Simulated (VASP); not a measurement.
Here is a VASP 6.6.1 calculation.

INCAR

```
  PREC = Accurate
  ENCUT = 520
  EDIFF = 1E-6
  ISMEAR = 0
  SIGMA = 0.1
  LREAL = False
  LASPH = True
  NELM = 100
  ALGO = Normal
  ISIF = 2
  LWAVE = False
  LCHARG = False
  GGA = PE
  NBANDS = 18
```

Contents of KPOINTS:

```
Automatic mesh
0
Gamma
  4 4 3
```

The input POSCAR:

```
Si2B2Cl
1.0
   -2.7089680000     -0.1000930000      2.8614160000
    2.6621470000      0.1641010000      2.8145950000
    0.2641940000      5.4162570000      0.0640080000
Si B Cl
2 2 1
Direct
    0.8955208336      0.8361994397      0.0426446165
    0.7029976226      0.4807795349      0.4384401882
    0.2485328722      0.9566530973      0.4480852129
    0.2974085027      0.9700869567      0.7769443491
    0.3070074773      0.3982929933      0.8512908492
```

Potentials or basis: VASP PAW PBE potentials, release 64 (Si, B, Cl).

Launch:

```bash
$ cat potpaw_PBE.64/Si/POTCAR potpaw_PBE.64/B/POTCAR potpaw_PBE.64/Cl/POTCAR > POTCAR
$ mpirun -np 1 vasp_std > vasp.out
```

Question: Predict the pressure.

Answer: -4.8 GPa.

Question: What does it give for the band gap on the k mesh?

Answer: None (metal or under the smearing width).

Question: What does it give for the largest force?

Answer: 2.112 eV/Å.

Forces on the atoms (eV/Å):
```
Si  -0.269  1.140  0.318
Si   0.189 -1.625  0.239
B   -0.293  0.384 -0.115
B    0.021 -1.506 -1.481
Cl   0.351  1.608  1.039
```

Caveat: the k mesh is coarse (spacing up to 0.41 Å⁻¹), so the values aren't converged; an odd number of electrons without spin polarisation forces a metal; a magnetic or distorted state may lie lower.

Cost: the PBE single point behind this (5 atoms in its input) took 17 s of wall time on one MPI rank of Intel Xeon 6975P-C (Granite Rapids). The host was shared, so the time is rough.
